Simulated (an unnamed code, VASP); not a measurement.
# Ta2NO2: VASP beside the unnamed code, part 2 of 3

Wanted: the spread between two codes on one cell, functional and k mesh. The cell is taken from a series of runs on this material, whose earlier steps may have relaxed, scaled, displaced or heated it; both programs get it as it stands.

VASP 6.6.1 and the unnamed code.

So far: Starting point; the unnamed code: zone-centre phonons, PBEsol.

## (3) VASP: zone-centre phonons, PBEsol

Level of this step: PBEsol; plane waves and PAW (N, Ta_pv, O) (VASP).

The same cell, functional, mesh and smearing now go to VASP, with its own data sets.

Lines of VASP's logs that name or quote its potential files are left out.

INCAR

```
SYSTEM = Ta2NO2
PREC = Accurate
ENCUT = 600
EDIFF = 1E-08
NELM = 120
ISMEAR = 1
SIGMA = 0.15
LREAL = .FALSE.
ALGO = Normal
GGA = PS
NBANDS = 25
LASPH = .TRUE.
LORBIT = 11
LWAVE = .FALSE.
LCHARG = .FALSE.
ISIF = 2
IBRION = 8
GGA_COMPAT = .FALSE.
NELMDL = -8
KPAR = 2
```

POSCAR

```
Ta2NO2
1.0
    3.1019748692      0.0000000000      0.0000000000
   -1.5509874346      2.6863890387      0.0000000000
    0.0000000000      0.0000000000     32.6000000000
N Ta O
1 2 2
Direct
    0.0000000000      0.0000000000      0.3067484663
    0.3333333333      0.6666666667      0.3430498251
    0.6666666667      0.3333333333      0.2704471075
    0.6666666667      0.3333333333      0.3761457022
    0.3333333333      0.6666666667      0.2373512305
```

KPOINTS

```
Automatic mesh
0
Gamma
18 18 1
0 0 0
```

Potentials, in the order of the species: N, Ta_pv and O (PBE family, release 64).

Run with:

```bash
$ mpirun -np 2 vasp_std
```

The program printed:

```text
[banner, memory and clock lines left out]
running    2 mpi-ranks, on    1 nodes
 distrk:  each k-point on    1 cores,    2 groups
 distr:  one band on    1 cores,    1 groups

 POSCAR found type information on POSCAR N TaO
 POSCAR found :  3 types and       5 ions
|                                                                             |
|               ----> ADVICE to this user running VASP <----                  |
|                                                                             |
|     You enforced a specific xc type in the INCAR file but a different       |
|     [... a line on the potential file left out ...]
|     I HOPE YOU KNOW WHAT YOU ARE DOING!                                     |
|                                                                             |

 LDA part: xc-table for (Slater+PW92), standard interpolation
 POSCAR, INCAR and KPOINTS ok, starting setup
 FFT: planning ... GRIDC
 FFT: planning ... GRID_SOFT
 FFT: planning ... GRID
 WAVECAR not read
 entering main loop
       N       E                     dE             d eps       ncg     rms          rms(c)
DAV:   1     0.371911997224E+03    0.37191E+03   -0.20510E+04  2210   0.138E+03
DAV:   2    -0.176427089285E+02   -0.38955E+03   -0.38372E+03  2551   0.325E+02
DAV:   3    -0.598878540608E+02   -0.42245E+02   -0.41896E+02  2292   0.109E+02
DAV:   4    -0.609689789776E+02   -0.10811E+01   -0.10695E+01  2498   0.188E+01
DAV:   5    -0.609923692394E+02   -0.23390E-01   -0.23342E-01  2404   0.253E+00
DAV:   6    -0.609931828347E+02   -0.81360E-03   -0.81310E-03  2540   0.461E-01
DAV:   7    -0.609932046115E+02   -0.21777E-04   -0.21771E-04  2396   0.749E-02
DAV:   8    -0.609932055801E+02   -0.96862E-06   -0.96815E-06  2548   0.156E-02    0.384E+01
DAV:   9    -0.540439685902E+02    0.69492E+01   -0.42348E+01  2357   0.418E+01    0.169E+01
DAV:  10    -0.538140735523E+02    0.22990E+00   -0.38979E+00  2221   0.127E+01    0.807E+00
DAV:  11    -0.537079031668E+02    0.10617E+00   -0.81034E-01  2478   0.645E+00    0.687E-01
DAV:  12    -0.536988240868E+02    0.90791E-02   -0.80014E-02  2402   0.188E+00    0.272E-01
DAV:  13    -0.536986559770E+02    0.16811E-03   -0.21099E-02  2336   0.865E-01    0.239E-01
DAV:  14    -0.536978244308E+02    0.83155E-03   -0.32572E-03  2331   0.359E-01    0.664E-02
[...]
DAV:  25    -0.536983757752E+02   -0.17078E-05   -0.55446E-08  1835   0.939E-04    0.186E-04
DAV:  26    -0.536983766252E+02   -0.85003E-06   -0.31800E-08  1831   0.742E-04    0.218E-04
DAV:  27    -0.536983769127E+02   -0.28748E-06   -0.36788E-09  1234   0.379E-04    0.795E-05
DAV:  28    -0.536983771614E+02   -0.24873E-06   -0.39920E-09  1329   0.247E-04    0.442E-05
DAV:  29    -0.536983772318E+02   -0.70388E-07   -0.30432E-10  1003   0.141E-04    0.365E-05
DAV:  30    -0.536983772877E+02   -0.55863E-07    0.50348E-11  1000   0.105E-04    0.268E-05
DAV:  31    -0.536983772993E+02   -0.11638E-07    0.24178E-10   989   0.496E-05    0.959E-06
DAV:  32    -0.536983773079E+02   -0.85797E-08    0.27933E-10   982   0.316E-05
   1 F= -.53698377E+02 E0= -.53697953E+02  d E =-.127284E-02
 Linear response reoptimize wavefunctions to high precision
DAV:   1    -0.536983773090E+02   -0.10996E-08    0.30078E-10   998   0.153E-05
DAV:   2    -0.536983773089E+02    0.32742E-10    0.30855E-10   980   0.632E-06
 Linear response DOF=           6
 Linear response progress:
  Degree of freedom:   1/  6
       N       E                     dE             d eps       ncg     rms          rms(c)
RMM:   1    -0.236335453029E+00   -0.23634E+00    0.16957E-01 10055   0.246E+00
RMM:   2    -0.229623762182E+00    0.67117E-02   -0.20047E-02  7861   0.536E-01    0.245E-01
RMM:   3    -0.230664111628E+00   -0.10403E-02   -0.24086E-03  8127   0.195E-01    0.131E-01
RMM:   4    -0.231975677075E+00   -0.13116E-02   -0.69759E-04  7534   0.122E-01    0.246E-02
RMM:   5    -0.232032931427E+00   -0.57254E-04   -0.84965E-05  8761   0.356E-02    0.924E-03
[...]
RMM:   7    -0.265247972877E+00    0.14565E-04   -0.80779E-06  3470   0.127E-02    0.182E-03
RMM:   8    -0.265246290761E+00    0.16821E-05   -0.35816E-07  3496   0.358E-03    0.897E-04
RMM:   9    -0.265244142381E+00    0.21484E-05    0.14865E-07  3303   0.154E-03    0.317E-04
RMM:  10    -0.265241443649E+00    0.26987E-05    0.73119E-09  3365   0.694E-04    0.136E-04
RMM:  11    -0.265241784757E+00   -0.34111E-06   -0.12313E-07  3452   0.312E-04    0.426E-05
RMM:  12    -0.265241870979E+00   -0.86222E-07   -0.16892E-08  3340   0.178E-04    0.273E-05
RMM:  13    -0.265241864089E+00    0.68899E-08   -0.34279E-08  3254   0.132E-04    0.106E-05
 first order change of Fermi-energy   0.94833E-03
 force on displaced ion       1 direction 3 :  -0.000   0.000 -17.770
 Linear response progress:
  Degree of freedom:   3/  6
       N       E                     dE             d eps       ncg     rms          rms(c)
RMM:   1    -0.142428634899E+00   -0.14243E+00    0.10483E+01  8532   0.217E+01
RMM:   2    -0.171067756695E+00   -0.28639E-01   -0.39424E-02 12602   0.137E+00    0.127E-01
RMM:   3    -0.170657687524E+00    0.41007E-03   -0.69199E-03 14350   0.376E-01    0.671E-02
RMM:   4    -0.170128107052E+00    0.52958E-03   -0.85407E-04 17000   0.143E-01    0.223E-02
RMM:   5    -0.170035577874E+00    0.92529E-04   -0.55395E-05 16941   0.346E-02    0.985E-03
[...]
RMM:  23    -0.169978627866E+00   -0.29490E-07   -0.10044E-07 18199   0.737E-05    0.516E-06
RMM:  24    -0.169978614978E+00    0.12889E-07   -0.90652E-08 15851   0.700E-05    0.759E-06
RMM:  25    -0.169978693361E+00   -0.78383E-07   -0.77511E-08 21212   0.799E-05    0.682E-06
RMM:  26    -0.169978701869E+00   -0.85079E-08   -0.54197E-08 18078   0.685E-05    0.747E-06
 first order change of Fermi-energy  -0.51778E-04
 force on displaced ion       2 direction 1 : -13.902  -0.000   0.001
 Linear response progress:
  Degree of freedom:   4/  6
       N       E                     dE             d eps       ncg     rms          rms(c)
RMM:   1    -0.231981032133E+00   -0.23198E+00    0.11244E+01  1950   0.221E+01
RMM:   2    -0.264353181838E+00   -0.32372E-01   -0.52003E-02  2962   0.151E+00    0.165E-01
RMM:   3    -0.263294880346E+00    0.10583E-02   -0.10390E-02  3398   0.451E-01    0.132E-01
RMM:   4    -0.262901894743E+00    0.39299E-03   -0.15139E-03  3467   0.201E-01    0.808E-02
RMM:   5    -0.262394063254E+00    0.50783E-03   -0.44670E-04  3472   0.111E-01    0.389E-02
RMM:   6    -0.262287659569E+00    0.10640E-03   -0.13341E-04  3643   0.531E-02    0.212E-02
RMM:   7    -0.262212685522E+00    0.74974E-04   -0.30170E-05  3691   0.242E-02    0.778E-03
RMM:   8    -0.262213605086E+00   -0.91956E-06    0.29594E-06  3551   0.110E-02    0.309E-03
RMM:   9    -0.262219581944E+00   -0.59769E-05   -0.28504E-06  3427   0.563E-03    0.183E-03
RMM:  10    -0.262220987865E+00   -0.14059E-05   -0.46626E-06  3371   0.368E-03    0.867E-04
RMM:  11    -0.262221281304E+00   -0.29344E-06   -0.48991E-07  3599   0.284E-03    0.787E-04
RMM:  12    -0.262223639224E+00   -0.23579E-05   -0.10738E-06  3493   0.355E-03    0.784E-04
RMM:  13    -0.262223041128E+00    0.59810E-06   -0.21234E-06  3505   0.169E-03    0.196E-04
RMM:  14    -0.262222032140E+00    0.10090E-05   -0.10782E-06  3451   0.112E-03    0.143E-04
RMM:  15    -0.262222271116E+00   -0.23898E-06   -0.20105E-08  3451   0.593E-04    0.669E-05
RMM:  16    -0.262222405337E+00   -0.13422E-06   -0.19758E-07  3603   0.322E-04    0.367E-05
RMM:  17    -0.262222380610E+00    0.24726E-07   -0.13440E-07  3520   0.253E-04    0.264E-05
RMM:  18    -0.262222327553E+00    0.53058E-07   -0.95746E-08  3563   0.164E-04    0.151E-05
RMM:  19    -0.262222335546E+00   -0.79937E-08   -0.24619E-08  3512   0.155E-04    0.877E-06
 first order change of Fermi-energy   0.51088E+01
 force on displaced ion       2 direction 3 :   0.000  -0.000 -33.576
 Linear response progress:
  Degree of freedom:   5/  6
       N       E                     dE             d eps       ncg     rms          rms(c)
RMM:   1    -0.361320781283E+00   -0.36132E+00    0.29458E-01 18499   0.329E+00
RMM:   2    -0.354299148264E+00    0.70216E-02   -0.17213E-02 14138   0.653E-01    0.218E-01
RMM:   3    -0.355650407988E+00   -0.13513E-02   -0.21299E-03 14339   0.196E-01    0.122E-01
RMM:   4    -0.357300249517E+00   -0.16498E-02   -0.61703E-04 13168   0.129E-01    0.218E-02
RMM:   5    -0.357306293059E+00   -0.60435E-05   -0.99284E-05 15944   0.340E-02    0.860E-03
RMM:   6    -0.357222642255E+00    0.83651E-04   -0.55070E-06 14765   0.107E-02    0.268E-03
RMM:   7    -0.357222748065E+00   -0.10581E-06   -0.15398E-06 15734   0.341E-03    0.196E-03
RMM:   8    -0.357224159334E+00   -0.14113E-05    0.37777E-07 15122   0.137E-03    0.101E-03
RMM:   9    -0.357225779319E+00   -0.16200E-05   -0.65922E-07 14343   0.880E-04    0.145E-04
RMM:  10    -0.357226220689E+00   -0.44137E-06    0.12282E-07 15447   0.329E-04    0.846E-05
RMM:  11    -0.357226550687E+00   -0.33000E-06    0.76545E-08 16265   0.171E-04    0.233E-05
RMM:  12    -0.357226618400E+00   -0.67713E-07    0.20720E-08 15586   0.886E-05    0.249E-05
RMM:  13    -0.357226567458E+00    0.50943E-07    0.34163E-08 16075   0.730E-05    0.587E-06
RMM:  14    -0.357226614317E+00   -0.46859E-07    0.50739E-08 15312   0.625E-05    0.358E-06
RMM:  15    -0.357226608918E+00    0.53992E-08    0.54840E-08 16063   0.580E-05    0.710E-07
 first order change of Fermi-energy  -0.33461E-04
 force on displaced ion       4 direction 1 :  -8.631  -0.006   0.001
 Linear response progress:
  Degree of freedom:   6/  6
       N       E                     dE             d eps       ncg     rms          rms(c)
RMM:   1    -0.403333022751E+00   -0.40333E+00    0.31393E-01  4130   0.324E+00
RMM:   2    -0.397387838073E+00    0.59452E-02   -0.11708E-02  3222   0.526E-01    0.374E-01
RMM:   3    -0.397982843181E+00   -0.59501E-03   -0.28893E-03  3110   0.247E-01    0.201E-01
RMM:   4    -0.399338319600E+00   -0.13555E-02   -0.23795E-03  3291   0.226E-01    0.161E-01
RMM:   5    -0.398820078097E+00    0.51824E-03   -0.65264E-04  3267   0.113E-01    0.390E-02
RMM:   6    -0.398776395152E+00    0.43683E-04   -0.80687E-05  3191   0.431E-02    0.151E-02
RMM:   7    -0.398518615906E+00    0.25778E-03   -0.19210E-05  3054   0.231E-02    0.476E-03
RMM:   8    -0.398479601386E+00    0.39015E-04    0.61250E-07  3475   0.861E-03    0.197E-03
RMM:   9    -0.398452024878E+00    0.27577E-04   -0.81191E-07  3251   0.434E-03    0.128E-03
RMM:  10    -0.398419661744E+00    0.32363E-04   -0.93513E-07  3257   0.348E-03    0.673E-04
RMM:  11    -0.398400197450E+00    0.19464E-04   -0.35037E-07  3151   0.241E-03    0.428E-04
RMM:  12    -0.398385110840E+00    0.15087E-04   -0.11724E-07  3288   0.198E-03    0.240E-04
RMM:  13    -0.398381364345E+00    0.37465E-05    0.12876E-07  3196   0.103E-03    0.127E-04
RMM:  14    -0.398380235192E+00    0.11292E-05    0.83812E-08  3405   0.544E-04    0.842E-05
[...]
RMM:  20    -0.398378788324E+00    0.61055E-08    0.19313E-07  3405   0.865E-05    0.304E-06
RMM:  21    -0.398378781344E+00    0.69805E-08    0.19121E-07  3366   0.608E-05    0.144E-06
RMM:  22    -0.398378788796E+00   -0.74523E-08    0.18097E-07  3216   0.547E-05    0.789E-07
RMM:  23    -0.398378784818E+00    0.39779E-08    0.19170E-07  3208   0.451E-05    0.570E-07
RMM:  24    -0.398378786463E+00   -0.16449E-08    0.19734E-07  3142   0.450E-05    0.305E-07
RMM:  25    -0.398378788499E+00   -0.20357E-08    0.20205E-07  2843   0.410E-05    0.198E-07
RMM:  26    -0.398378789472E+00   -0.97326E-09    0.19239E-07  3005   0.415E-05    0.211E-07
RMM:  27    -0.398378788306E+00    0.11654E-08    0.20354E-07  2312   0.405E-05    0.711E-08
 first order change of Fermi-energy  -0.30270E+01
 force on displaced ion       4 direction 3 :  -0.000  -0.000 -17.167
 Linear response finished
```

[end of part 2 of 3]

[Lines on the potential files, build, host, timing and source positions are cut from VASP's logs without a mark.]

[Logs are printed without paths, hosts, clocks, repeated set-up lines and the standing remarks that a program may print on its own settings, such as how far it seeks lower states.]

[Hosts, paths, dates, database ids (printed as entryN), source tags and the programs' standing remarks are cut or masked in the printed files.]

[VASP runs that did not converge can be left out without a line of their own.]
